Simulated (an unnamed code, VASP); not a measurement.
# Hf2CF2: VASP beside the unnamed code, part 3 of 3

Aim: how closely do two programs agree when they are given the same cell, functional and k mesh? The cell is taken from a series of runs on this material, whose earlier steps may have relaxed, scaled, displaced or heated it; both programs get it as it stands.

VASP 6.6.1 and the unnamed code.

So far: The structure; the unnamed code: zone-centre phonons, PBEsol; VASP: zone-centre phonons, PBEsol.

## Step 3: VASP: zone-centre phonons, PBEsol (continued)

Level of this step: PBEsol; plane waves and PAW (C, Hf_pv, F) (VASP).

Numbers of over 12 decimals in the logs are rounded to 6 here.

OUTCAR, selected parts (step 3):

```text
ion  position               nearest neighbor table
   1  0.000  0.000  0.301-   2 2.22   3 2.22   3 2.22   2 2.22   3 2.22   2 2.22
   2  0.333  0.667  0.337-   1 2.22   1 2.22   1 2.22   4 2.29   4 2.29   4 2.29   3 3.04   3 3.04
                             3 3.04
   3  0.667  0.333  0.265-   1 2.22   1 2.22   1 2.22   5 2.29   5 2.29   5 2.29   2 3.04   2 3.04
                             2 3.04
   4  0.667  0.333  0.377-   2 2.29   2 2.29   2 2.29
   5  0.333  0.667  0.225-   3 2.29   3 2.29   3 2.29

  LATTYP: Found a hexagonal cell.
 ALAT       =     3.2346358140
 C/A-ratio  =    10.2639066371

 Subroutine GETGRP returns: Found 12 space group operations
 (whereof  6 operations were pure point group operations)

The static configuration has the point symmetry C_3v.
 The point group associated with its full space group is D_3d.

 Found     19 irreducible k-points:

   k-points           NKPTS =     19   k-points in BZ     NKDIM =     19   number of bands    NBANDS=     25

   dimension x,y,z NGX =    28 NGY =   28 NGZ =  270
   dimension x,y,z NGXF=    56 NGYF=   56 NGZF=  540

   ENCUT  =  600.0 eV  44.10 Ry    6.64 a.u.   6.46  6.46 66.31*2*pi/ulx,y,z

   NELECT =      38.0000    total number of electrons

 k-points in reciprocal lattice and weights: Automatic mesh
   0.00000000  0.00000000  0.00000000       0.007
   0.08333333  0.00000000  0.00000000       0.042
   0.16666667 -0.00000000  0.00000000       0.042
   0.25000000  0.00000000  0.00000000       0.042
   0.33333333  0.00000000  0.00000000       0.042
   0.41666667  0.00000000  0.00000000       0.042
   0.50000000  0.00000000  0.00000000       0.021
   0.08333333  0.08333333  0.00000000       0.042
   0.16666667  0.08333333  0.00000000       0.083
[...]
0.33333333  0.25000000  0.00000000       0.083
   0.33333333  0.33333333  0.00000000       0.014

 average (electrostatic) potential at core
       1 -56.3223       2 -44.2193       3 -44.2193       4 -83.7305       5 -83.7304

  Total       -0.6673306     -0.6673306     -0.7558120     -0.0000000      0.0000000      0.0000000
  in kB       -3.5541205     -3.5541205     -4.0253616     -0.0000000      0.0000000      0.0000000
  external PRESSURE =      -3.7112009 kB  Pullay stress =       0.0000000 kB

  energy-cutoff  :      600.00
  volume of cell :      300.83
      direct lattice vectors                 reciprocal lattice vectors
     3.234635814  0.000000000  0.000000000     0.309153814  0.178490038  0.000000000
    -1.617317907  2.801276787  0.000000000     0.000000000  0.356980076  0.000000000
     0.000000000  0.000000000 33.200000000     0.000000000  0.000000000  0.030120482

 POSITION                                       TOTAL-FORCE (eV/Angst)
 -----------------------------------------------------------------------------------
      0.00000      0.00000     10.00000        -0.000000     -0.000000      0.000000
     -0.00000      1.86752     11.19666        -0.000000      0.000000      0.027399
      1.61732      0.93376      8.80334         0.000000     -0.000000     -0.027399
      1.61732      0.93376     12.52893        -0.000000      0.000000     -0.138170
     -0.00000      1.86752      7.47107         0.000000      0.000000      0.138170
 -----------------------------------------------------------------------------------
    total drift:                                0.000000      0.000000     -0.000006

 Eigenvectors and eigenvalues of the dynamical matrix
 ----------------------------------------------------

   1 f  =   20.742646 THz   130.329890 2PiTHz  691.900200 cm-1    85.784653 meV
             X         Y         Z           dx          dy          dz
      0.000000  0.000000 10.000000    -0.000000    0.984950    0.000000
     -0.000000  1.867518 11.196661     0.000000   -0.119759    0.000000
      1.617318  0.933759  8.803339     0.000000   -0.119759    0.000000
      1.617318  0.933759 12.528930     0.000000   -0.024389    0.000000
     -0.000000  1.867518  7.471070     0.000000   -0.024389   -0.000000

   2 f  =   20.742646 THz   130.329890 2PiTHz  691.900200 cm-1    85.784653 meV
             X         Y         Z           dx          dy          dz
      0.000000  0.000000 10.000000    -0.984950   -0.000000   -0.000000
     -0.000000  1.867518 11.196661     0.119759    0.000000    0.000000
      1.617318  0.933759  8.803339     0.119759    0.000000   -0.000000
      1.617318  0.933759 12.528930     0.024389    0.000000   -0.000000
     -0.000000  1.867518  7.471070     0.024389    0.000000   -0.000000

   3 f  =   18.668754 THz   117.299239 2PiTHz  622.722593 cm-1    77.207727 meV
             X         Y         Z           dx          dy          dz
      0.000000  0.000000 10.000000    -0.000000    0.000000    0.981320
     -0.000000  1.867518 11.196661     0.000000   -0.000000   -0.134300
      1.617318  0.933759  8.803339     0.000000   -0.000000   -0.134300
      1.617318  0.933759 12.528930     0.000000    0.000000    0.021655
     -0.000000  1.867518  7.471070    -0.000000    0.000000    0.021655

   4 f  =   11.821065 THz    74.273942 2PiTHz  394.308288 cm-1    48.887975 meV
             X         Y         Z           dx          dy          dz
      0.000000  0.000000 10.000000     0.000000    0.000000    0.086723
     -0.000000  1.867518 11.196661    -0.000000   -0.000000    0.208336
      1.617318  0.933759  8.803339    -0.000000   -0.000000    0.208336
      1.617318  0.933759 12.528930     0.000000    0.000000   -0.672931
     -0.000000  1.867518  7.471070     0.000000   -0.000000   -0.672931

   5 f  =   11.724042 THz    73.664331 2PiTHz  391.071962 cm-1    48.486722 meV
             X         Y         Z           dx          dy          dz
      0.000000  0.000000 10.000000     0.000000    0.000000   -0.000000
     -0.000000  1.867518 11.196661    -0.000000   -0.000000    0.258729
      1.617318  0.933759  8.803339    -0.000000   -0.000000   -0.258729
      1.617318  0.933759 12.528930     0.000000    0.000000   -0.658072
     -0.000000  1.867518  7.471070     0.000000    0.000000    0.658072

   6 f  =    6.527251 THz    41.011930 2PiTHz  217.725670 cm-1    26.994530 meV
             X         Y         Z           dx          dy          dz
      0.000000  0.000000 10.000000    -0.000000    0.019674    0.000000
     -0.000000  1.867518 11.196661    -0.000000    0.217875   -0.000000
      1.617318  0.933759  8.803339    -0.000000    0.217875    0.000000
      1.617318  0.933759 12.528930     0.000001   -0.672560   -0.000000
     -0.000000  1.867518  7.471070     0.000001   -0.672560    0.000000

   7 f  =    6.527251 THz    41.011930 2PiTHz  217.725670 cm-1    26.994530 meV
             X         Y         Z           dx          dy          dz
      0.000000  0.000000 10.000000     0.019674    0.000000   -0.000000
     -0.000000  1.867518 11.196661     0.217875    0.000000    0.000000
      1.617318  0.933759  8.803339     0.217875    0.000000    0.000000
      1.617318  0.933759 12.528930    -0.672560   -0.000001   -0.000000
     -0.000000  1.867518  7.471070    -0.672560   -0.000001    0.000000

   8 f  =    6.319168 THz    39.704504 2PiTHz  210.784756 cm-1    26.133967 meV
             X         Y         Z           dx          dy          dz
      0.000000  0.000000 10.000000     0.000000   -0.000000   -0.000000
     -0.000000  1.867518 11.196661    -0.000001    0.158488    0.000000
      1.617318  0.933759  8.803339     0.000001   -0.158488   -0.000000
      1.617318  0.933759 12.528930     0.000006   -0.689116   -0.000000
     -0.000000  1.867518  7.471070    -0.000006    0.689116   -0.000000

   9 f  =    6.319168 THz    39.704504 2PiTHz  210.784756 cm-1    26.133967 meV
             X         Y         Z           dx          dy          dz
      0.000000  0.000000 10.000000    -0.000000   -0.000000    0.000000
     -0.000000  1.867518 11.196661     0.158488    0.000001   -0.000000
      1.617318  0.933759  8.803339    -0.158488   -0.000001   -0.000000
      1.617318  0.933759 12.528930    -0.689116   -0.000006    0.000000
     -0.000000  1.867518  7.471070     0.689116    0.000006   -0.000000

  10 f  =    5.642345 THz    35.451900 2PiTHz  188.208374 cm-1    23.334854 meV
             X         Y         Z           dx          dy          dz
      0.000000  0.000000 10.000000     0.000000   -0.000000   -0.000000
     -0.000000  1.867518 11.196661     0.000000    0.000000    0.658072
      1.617318  0.933759  8.803339     0.000000    0.000000   -0.658072
      1.617318  0.933759 12.528930     0.000000   -0.000000    0.258729
     -0.000000  1.867518  7.471070    -0.000000   -0.000000   -0.258729

  11 f  =    4.004994 THz    25.164119 2PiTHz  133.592219 cm-1    16.563317 meV
             X         Y         Z           dx          dy          dz
      0.000000  0.000000 10.000000     0.000000   -0.000000    0.000000
     -0.000000  1.867518 11.196661    -0.000033   -0.689116   -0.000000
      1.617318  0.933759  8.803339     0.000033    0.689116   -0.000000
      1.617318  0.933759 12.528930    -0.000008   -0.158488   -0.000000
     -0.000000  1.867518  7.471070     0.000008    0.158488   -0.000000

  12 f  =    4.004994 THz    25.164119 2PiTHz  133.592219 cm-1    16.563317 meV
             X         Y         Z           dx          dy          dz
      0.000000  0.000000 10.000000    -0.000000    0.000000   -0.000000
     -0.000000  1.867518 11.196661    -0.689116    0.000033   -0.000000
      1.617318  0.933759  8.803339     0.689116   -0.000033   -0.000000
      1.617318  0.933759 12.528930    -0.158488    0.000008    0.000000
     -0.000000  1.867518  7.471070     0.158488   -0.000008   -0.000000

  13 f/i=    0.001319 THz     0.008290 2PiTHz    0.044010 cm-1     0.005457 meV
             X         Y         Z           dx          dy          dz
      0.000000  0.000000 10.000000     0.000000    0.000000   -0.171726
     -0.000000  1.867518 11.196661     0.000000    0.000000   -0.662238
      1.617318  0.933759  8.803339     0.000000    0.000000   -0.662238
      1.617318  0.933759 12.528930     0.000000    0.000000   -0.216091
     -0.000000  1.867518  7.471070     0.000000    0.000000   -0.216091

  14 f/i=    0.008748 THz     0.054967 2PiTHz    0.291812 cm-1     0.036180 meV
             X         Y         Z           dx          dy          dz
      0.000000  0.000000 10.000000    -0.069680    0.156945   -0.000000
     -0.000000  1.867518 11.196661    -0.268609    0.605010   -0.000000
      1.617318  0.933759  8.803339    -0.268609    0.605010   -0.000000
      1.617318  0.933759 12.528930    -0.088035    0.198288   -0.000000
     -0.000000  1.867518  7.471070    -0.088035    0.198288   -0.000000

  15 f/i=    0.008748 THz     0.054967 2PiTHz    0.291812 cm-1     0.036180 meV
             X         Y         Z           dx          dy          dz
      0.000000  0.000000 10.000000    -0.156945   -0.069680   -0.000000
     -0.000000  1.867518 11.196661    -0.605010   -0.268609   -0.000000
      1.617318  0.933759  8.803339    -0.605010   -0.268609   -0.000000
      1.617318  0.933759 12.528930    -0.198288   -0.088035   -0.000000
     -0.000000  1.867518  7.471070    -0.198288   -0.088035   -0.000000

 ELASTIC MODULI CONTR FROM IONIC RELAXATION (kBar)
 Direction    XX          YY          ZZ          XY          YZ          ZX
 --------------------------------------------------------------------------------
 XX        -132.4267    -66.4267   -248.7146     -0.0000    104.3904      0.0000
 YY         -66.4267   -132.4267   -248.7146      0.0000   -104.3904     -0.0000
 ZZ        -248.7146   -248.7146   -622.5981     -0.0000      0.0000      0.0000
 XY          -0.0000      0.0000     -0.0000    -33.0000      0.0000    101.8792
 YZ         104.3904   -104.3904      0.0000      0.0000   -330.3711     -0.0000
 ZX           0.0000     -0.0000      0.0000    101.8792     -0.0000   -317.7764
 --------------------------------------------------------------------------------
```

## Step 4: Differences

Known differences besides the potentials themselves: the unnamed code cuts the interaction across the vacuum, VASP repeats the sheet without a dipole correction; the data sets hold 70 valence electrons in the unnamed code (on its PAW soft_1 files) and 38 in VASP; the cutoff is 420 eV in the unnamed code and 600 eV in VASP; the unnamed code makes its cores anew for this functional, VASP keeps those of its PBE data sets. Total energies have different zeros and are not compared.

Both answers:

| quantity | unnamed code | VASP | difference |
| --- | --- | --- | --- |
| optical mode 1 to 2 (cm⁻¹) | 133.6 | 133.6 | +0.03 % |
| optical mode 3 (cm⁻¹) | 188.7 | 188.2 | +0.25 % |
| optical mode 4 to 5 (cm⁻¹) | 210.3 | 210.8 | -0.23 % |
| optical mode 6 to 7 (cm⁻¹) | 223.2 | 217.7 | +2.54 % |
| optical mode 8 (cm⁻¹) | 396.0 | 391.1 | +1.26 % |
| optical mode 9 (cm⁻¹) | 396.2 | 394.3 | +0.49 % |
| optical mode 10 (cm⁻¹) | 617.3 | 622.7 | -0.87 % |
| optical mode 11 to 12 (cm⁻¹) | 686.2 | 691.9 | -0.83 % |

Modes are paired by rising frequency, not by their patterns, so a pair may set unlike modes beside each other; they are those without the splitting of longitudinal modes. Where the cell holds vacuum, a pressure given here is an average over it and none of the material.

## Step 5: Summary of results

| Property | Result |
| --- | --- |
| r.m.s. difference of the optical zone-centre modes, each program's sorted by frequency (zone-centre phonons, PBEsol) | 3.9 cm⁻¹ |
| difference in optical mode 6 to 7 (zone-centre phonons, PBEsol) | +2.5 % |

**Reading.** The r.m.s. difference of the optical zone-centre modes, each program's sorted by frequency is 3.9 cm⁻¹ (zone-centre phonons, PBEsol). The data sets hold unlike numbers of valence electrons (70 in the unnamed code and 38 in VASP), so part of the differences may come from the potentials. Among the rows given in per cent, the largest difference of the zone-centre phonons, PBEsol pair is in optical mode 6 to 7, +2.5 %. How closely two codes agree says nothing of how well the functional describes the real material.

Measured cost of the runs behind these results (DFPT phonons, PBEsol, Hf2CF2, 5 atoms, k-mesh 12×12×1), on shared hosts:

| program | cutoff | hardware | wall time |
| --- | --- | --- | --- |
| VASP | 600 eV | 2 MPI ranks of Intel Xeon Platinum 8488C (Sapphire Rapids) | not given |
| unnamed code | 420 eV | 4 threads of Arm Neoverse V2 | 2.9 min |

[Lines on the potential files, build, host, timing and source positions are cut from VASP's logs without a mark.]

[Logs are printed without paths, hosts, clocks, repeated set-up lines and the standing remarks that a program may print on its own settings, such as how far it seeks lower states.]

[Hosts, paths, dates, database ids (printed as entryN), source tags and the programs' standing remarks are cut or masked in the printed files.]

[VASP runs that did not converge can be left out without a line of their own.]
